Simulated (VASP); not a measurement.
All values below come from r2SCAN meta-GGA, VASP's PBE PAW potentials (set 64) (plane waves; VASP 6.6.1).

VASP ran on this input.

INCAR:
```
ALGO = Normal
EDIFF = 1E-6
ENCUT = 400
ISIF = 2
ISMEAR = 0
ISPIN = 2
LASPH = .TRUE.
LCHARG = .FALSE.
LMAXMIX = 4
LMIXTAU = .TRUE.
LORBIT = 11
LREAL = .FALSE.
LWAVE = .FALSE.
METAGGA = R2SCAN
NELM = 100
PREC = Accurate
SIGMA = 0.05
SYSTEM = Ni
```

### POSCAR
```
Ni
1
    2.4388751985    -0.0000000000     0.0000000000
   -1.2194375992     2.1121283641     0.0000000000
    0.0000000000    -0.0000000000     4.0821549035
Ni
2
Direct
  0.3333330000   0.6666670000   0.2500000000
  0.6666670000   0.3333330000   0.7500000000
```

### KPOINTS
```
Automatic
0
Gamma
  18 18 10
0 0 0
```

POTCAR, in this order: Ni (PBE.64 set). Program: vasp_std. The INCAR's line for the spin-polarised start is left out here.

What VASP printed:

**OSZICAR**
```
       N       E                     dE             d eps       ncg     rms          rms(c)
DAV:   1     0.625835633483E+02    0.62584E+02   -0.83047E+03 13768   0.163E+03
DAV:   2    -0.263033160392E+02   -0.88887E+02   -0.84540E+02 13376   0.262E+02
DAV:   3    -0.284616241515E+02   -0.21583E+01   -0.21214E+01 15721   0.574E+01
DAV:   4    -0.284864582048E+02   -0.24834E-01   -0.24830E-01 18981   0.484E+00
DAV:   5    -0.284866886138E+02   -0.23041E-03   -0.23041E-03 16262   0.391E-01    0.155E+01
DAV:   6    -0.249253977241E+02    0.35613E+01   -0.20621E+01 14321   0.101E+02    0.108E+01
DAV:   7    -0.238029473430E+02    0.11225E+01   -0.37495E+00 14027   0.400E+01    0.297E+00
DAV:   8    -0.237982514712E+02    0.46959E-02   -0.54578E-02 17798   0.356E+00    0.181E+00
DAV:   9    -0.237952426218E+02    0.30088E-02   -0.72381E-03 17589   0.150E+00    0.803E-01
DAV:  10    -0.237929860737E+02    0.22565E-02   -0.17230E-02 16890   0.280E+00    0.242E-01
DAV:  11    -0.237942289892E+02   -0.12429E-02   -0.12658E-03 16262   0.551E-01    0.173E-01
DAV:  12    -0.237953578830E+02   -0.11289E-02   -0.34087E-03 19350   0.121E+00    0.197E-01
DAV:  13    -0.237955689005E+02   -0.21102E-03   -0.10589E-03 18210   0.631E-01    0.801E-02
DAV:  14    -0.237959640465E+02   -0.39515E-03   -0.25085E-04 16006   0.345E-01    0.437E-02
DAV:  15    -0.237959370568E+02    0.26990E-04   -0.30894E-05 17445   0.126E-01    0.295E-02
DAV:  16    -0.237959553023E+02   -0.18246E-04   -0.80542E-06 15322   0.556E-02    0.109E-02
DAV:  17    -0.237959569810E+02   -0.16787E-05   -0.59633E-07  8865   0.153E-02    0.894E-03
DAV:  18    -0.237959547612E+02    0.22198E-05   -0.62403E-07  7098   0.177E-02    0.352E-03
DAV:  19    -0.237959589462E+02   -0.41850E-05   -0.39085E-07  7010   0.119E-02    0.839E-04
DAV:  20    -0.237959605865E+02   -0.16403E-05   -0.43523E-08  6961   0.351E-03    0.210E-04
DAV:  21    -0.237959605582E+02    0.28316E-07   -0.13945E-08  6933   0.149E-03
   1 F= -.23795961E+02 E0= -.23794236E+02  d E =-.345001E-02  mag=     1.4118
```

File OUTCAR:
```
------------------------ aborting loop because EDIFF is reached ----------------------------------------
  FORCE on cell =-STRESS in cart. coord.  units (eV):
  Direction    XX          YY          ZZ          XY          YZ          ZX
  --------------------------------------------------------------------------------------
  Total        0.1148470      0.1148471     -0.0335386      0.0000000     -0.0000000      0.0000000
  in kB        8.7504628      8.7504668     -2.5553818      0.0000000     -0.0000000      0.0000000
  external PRESSURE =       4.9818493 kB  Pullay stress =       0.0000000 kB
  volume of cell :       21.03
      direct lattice vectors                 reciprocal lattice vectors
     2.438875198  0.000000000  0.000000000     0.410025081  0.236728036  0.000000000
    -1.219437599  2.112128364  0.000000000     0.000000000  0.473456073  0.000000000
     0.000000000  0.000000000  4.082154904     0.000000000  0.000000000  0.244968656
 POSITION                                       TOTAL-FORCE (eV/Angst)
 -----------------------------------------------------------------------------------
     -0.00000      1.40809      1.02054        -0.000000      0.000000      0.000000
      1.21944      0.70404      3.06162         0.000000     -0.000000      0.000000
 -----------------------------------------------------------------------------------
    total drift:                               -0.000003      0.000002     -0.000028
  FREE ENERGIE OF THE ION-ELECTRON SYSTEM (eV)
  ---------------------------------------------------
  free  energy   TOTEN  =       -23.7959605582 eV

  energy  without entropy=      -23.7925105460  energy(sigma->0) =      -23.79423555

 total charge

# of ion       s       p       d       tot
------------------------------------------
    1        0.528   0.547   8.333   9.408
    2        0.528   0.547   8.333   9.408
--------------------------------------------------
tot          1.056   1.095  16.666  18.817

 magnetization (x)

# of ion       s       p       d       tot
------------------------------------------
    1       -0.008  -0.042   0.774   0.724
    2       -0.008  -0.042   0.774   0.724
--------------------------------------------------
tot         -0.016  -0.084   1.548   1.448
```
(Selected blocks of OUTCAR.)

**OUTCAR**
```
 val. band max:        9.7652819988   @ k =   0.2222   0.1111   0.5000

 cond. band min:       9.7692132272   @ k =   0.4444   0.0000   0.0000


 Fermi energy:         9.7680198824

 spin component 1

 k-point     1 :       0.0000    0.0000    0.0000
  band No.  band energies     occupation
      1       0.1524      1.00000
      2       4.3005      1.00000
      3       6.6694      1.00000
      4       6.9140      1.00000
      5       6.9142      1.00000
      6       7.1711      1.00000
      7       7.1714      1.00000
      8       7.8866      1.00000
      9       7.8867      1.00000
     10       8.8139      1.00000
     11       8.8140      1.00000
     12       9.0777      1.00000
     13      15.3217      0.00000
     14      33.8100      0.00000
     15      35.9175      0.00000

 k-point     2 :       0.0556    0.0000    0.0000
  band No.  band energies     occupation
      1       0.2686      1.00000
      2       4.3718      1.00000
      3       6.6414      1.00000
      4       6.9301      1.00000
      5       6.9641      1.00000
      6       7.1445      1.00000
      7       7.2162      1.00000
      8       7.8208      1.00000
      9       7.8563      1.00000
     10       8.1782      1.00000
     11       8.8253      1.00000
     12       9.8574      0.00574
     13      15.3461      0.00000
     14      32.7374      0.00000
     15      34.5835      0.00000

 k-point     3 :       0.1111    0.0000    0.0000
  band No.  band energies     occupation
      1       0.6127      1.00000
      2       4.5711      1.00000
      3       6.5446      1.00000
      4       6.9749      1.00000
      5       7.1003      1.00000
      6       7.1100      1.00000
      7       7.3478      1.00000
      8       7.3699      1.00000
      9       7.7733      1.00000
     10       7.8616      1.00000
     11       8.8534      1.00000
     12      10.8618      0.00000
     13      15.4245      0.00000
...
```

The run has a spin-polarised start.

The structure comes from a computed database's Ni entry (P6_3/mmc); how it stands against other phases isn't given here. It was relaxed first.
